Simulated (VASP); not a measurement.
# ThS (P4/nmm) in VASP: notebook, part 2 of 2

VASP 6.6.1.

## Step 4: Relaxation of shape and atoms at fixed volume, PBEsol

This run uses another cell than the first one, of 30.08 Å³/atom.

The input, INCAR:

```
SYSTEM = ThS
ALGO     = Normal         ! electronic algorithm
EDIFF    = 1E-6           ! SCF threshold, eV
EDIFFG   = -0.01          ! ionic threshold
ENCUT    = 600            ! plane-wave cutoff, eV
GGA      = PS             ! functional
IBRION   = 2              ! ionic algorithm
ISIF     = 4              ! what is computed and relaxed
ISMEAR   = 0              ! smearing method
LASPH    = .True.         ! aspherical terms in the spheres
LCHARG   = .False.        ! write CHGCAR
LREAL    = .False.        ! projectors in reciprocal space
LWAVE    = .False.        ! write WAVECAR
NELM     = 100            ! most SCF steps
NSW      = 60             ! ionic steps
PREC     = Accurate       ! precision mode
SIGMA    = 0.05           ! smearing width, eV
```

The input, KPOINTS:

```
k-points
0
Gamma
  8 8 6
  0 0 0
```

The input, POSCAR:

```
ThS
1.0
    4.5732115855      0.0000000000      0.0000000000
    0.0000000000      4.5732115855      0.0000000000
    0.0000000000      0.0000000000      5.7532934639
Th S
2 2
Direct
    0.5000000000      0.0000000000      0.2630941713
    0.0000000000      0.5000000000      0.7369058287
    0.0000000000      0.0000000000      0.0000000000
    0.5000000000      0.5000000000      0.0000000000
```

Started as:

```console
$ cat potpaw_PBE.64/Th/POTCAR potpaw_PBE.64/S/POTCAR > POTCAR
$ mpirun -np 1 vasp_std > vasp.out
```

Run time: 3.7 min. Hardware: 1 thread of Intel Xeon 6975P-C (Granite Rapids), shared host; peak memory 0.43 GiB.

Results (log left out):

```yaml
Free_energy: -29.1952 eV
Energy_gained_by_relaxing: 0.3 meV/atom
Ionic_steps: 5
Pressure_after_relaxing: -0.2 GPa
Largest_force_after_relaxing: 0.006 eV/Å
Band_gap_on_the_k_mesh: zero (bands 18 and 19 overlap by 0.67 eV)
```

Forces in eV/Å, atoms in the order of the input:
```
Th   0.000  0.000 -0.006
Th   0.000  0.000  0.006
S    0.000  0.000  0.000
S    0.000  0.000  0.000
```

Step by step:
| step | energy change (eV) | largest force (eV/Å) | pressure (GPa) | volume (Å³) |
| --- | --- | --- | --- | --- |
| 1 | 0.0000 | 0.0652 | -0.02 | 120.33 |
| 2 | -0.0006 | 0.0272 | -0.11 | 120.33 |
| 3 | -0.0009 | 0.0245 | -0.21 | 120.33 |
| 4 | -0.0010 | 0.0130 | -0.18 | 120.33 |
| 5 | -0.0011 | 0.0059 | -0.15 | 120.33 |

Final structure:
```
Th S
1.0
     4.55927    0.00000    0.00000
     0.00000    4.55927    0.00000
     0.00000    0.00000    5.78853
Th S
2 2
Direct
  0.50000 0.00000 0.26413
  0.00000 0.50000 0.73587
  0.00000 0.00000 0.00000
  0.50000 0.50000 0.00000
```

Levels at points of the mesh, in eV from the Fermi level:
```
           k point  band 15  band 16  band 17  band 18  band 19  band 20  band 21  band 22
(0.00, 0.00, 0.00)    -2.76    -2.76    -1.56    -0.06     0.27     0.58     1.00     1.00
(0.50, 0.00, 0.00)    -4.06    -4.06    -0.73    -0.73     0.56     0.56     0.57     0.57
(0.50, 0.50, 0.00)    -2.89    -2.89    -0.43    -0.43     0.23     0.23     1.30     1.30
(0.00, 0.00, 0.50)    -2.99    -2.99    -0.52    -0.34     0.31     0.69     1.42     1.42
(0.50, 0.00, 0.50)    -4.00    -4.00    -0.14    -0.14     0.65     0.65     1.19     1.19
(0.50, 0.50, 0.50)    -2.89    -2.89    -0.65    -0.65    -0.41    -0.41     0.91     0.91
```

Caveat: the PAW data sets were made with another functional, which shifts forces and pressure a little; spin-orbit coupling is left out, which moves the levels of the heavy elements.

## Step 5: Single point, PBEsol

This run uses another cell than the first one, of 29.96 Å³/atom.

The input, INCAR:

```
SYSTEM = ThS
PREC = Accurate
ENCUT = 520
EDIFF = 1E-6
ISMEAR = 0
SIGMA = 0.05
LREAL = .False.
LASPH = .True.
NELM = 100
ALGO = Normal
ISIF = 2
LWAVE = .False.
LCHARG = .True.
GGA = PS
LELF = .True.
LVHAR = .True.
NBANDS = 26
```

The input, KPOINTS:

```
regular mesh
0
Gamma
  8 8 6
  0 0 0
```

The input, POSCAR:

```
ThS
1.0
    4.5605674696      0.0000000000      0.0000000000
    0.0000000000      4.5605674696      0.0000000000
    0.0000000000      0.0000000000      5.7620985968
Th S
2 2
Direct
    0.5000000000      0.0000000000      0.2642570838
    0.0000000000      0.5000000000      0.7357429162
    0.0000000000      0.0000000000      0.0000000000
    0.5000000000      0.5000000000      0.0000000000
```

Started as:

```console
$ cat potpaw_PBE.64/Th/POTCAR potpaw_PBE.64/S/POTCAR > POTCAR
$ mpirun -np 1 vasp_std > vasp.out
```

Run time: 75 s. Hardware: 1 thread of Intel Xeon 6975P-C (Granite Rapids), shared host; peak memory 0.36 GiB.

Results (log left out):

* Free energy: -29.1945 eV
* Pressure: 0.1 GPa
* Largest force: 0.026 eV/Å
* Band gap on the k mesh: zero (bands 18 and 19 overlap by 0.69 eV)

Forces on the atoms (eV/Å):
```
Th   0.000  0.000  0.026
Th   0.000  0.000 -0.026
S    0.000  0.000  0.000
S    0.000  0.000  0.000
```

Stress tensor (GPa, compression positive):
```
0.04 0.00 0.00
0.00 0.04 0.00
0.00 0.00 0.18
```

Levels at points of the mesh, in eV from the Fermi level:
```
           k point  band 14  band 15  band 16  band 17  band 18  band 19  band 20  band 21  band 22  band 23
(0.00, 0.00, 0.00)    -4.86    -2.78    -2.78    -1.55    -0.06     0.25     0.59     1.00     1.00     1.47
(0.50, 0.00, 0.00)    -4.62    -4.07    -4.07    -0.74    -0.74     0.55     0.55     0.56     0.56     1.54
(0.50, 0.50, 0.00)    -3.54    -2.92    -2.92    -0.45    -0.45     0.22     0.22     1.31     1.31     1.39
(0.00, 0.00, 0.50)    -5.07    -3.01    -3.01    -0.51    -0.33     0.29     0.70     1.43     1.43     1.43
(0.50, 0.00, 0.50)    -4.73    -4.01    -4.01    -0.13    -0.13     0.65     0.65     1.19     1.19     1.20
(0.50, 0.50, 0.50)    -3.49    -2.91    -2.91    -0.65    -0.65    -0.42    -0.42     0.92     0.92     1.46
```

Caveat: the PAW data sets were made with another functional, which shifts forces and pressure a little; spin-orbit coupling is left out, which moves the levels of the heavy elements.

## Step 6: Summary

| task | cell | k mesh | cutoff (eV) | gap on the mesh (eV) | pressure (GPa) | largest force (eV/Å) |
| --- | --- | --- | --- | --- | --- | --- |
| single point | a = 4.753, b = 4.753, c = 5.989 Å, 4 atoms, atomic positions A | 4 × 4 × 4 | 520 | none | -3.8 | 0.18 |
| single point | a = 4.570, b = 4.570, c = 5.762 Å, 4 atoms, atomic positions B | 8 × 8 × 6 | 520 | none | -0.1 | 0.03 |
| relaxation of shape and atoms at fixed volume | relaxed from a = 4.573, b = 4.573, c = 5.753 Å, 4 atoms, atomic positions C | 8 × 8 × 6 | 600 | none | -0.2 | 0.01 |
| single point | a = 4.561, b = 4.561, c = 5.762 Å, 4 atoms, atomic positions D | 8 × 8 × 6 | 520 | none | 0.1 | 0.03 |

Alike in all rows: level PBEsol; potentials or basis VASP PAW PBE potentials, release 64 (Th, S); no spin polarisation; smearing gaussian 0.05 eV.

Caveats: the PAW data sets were made with another functional, which shifts forces and pressure a little; spin-orbit coupling is left out, which moves the levels of the heavy elements; the cell stands under tension (at least some runs).

Absolute energies hang on the potentials; compare differences alone.
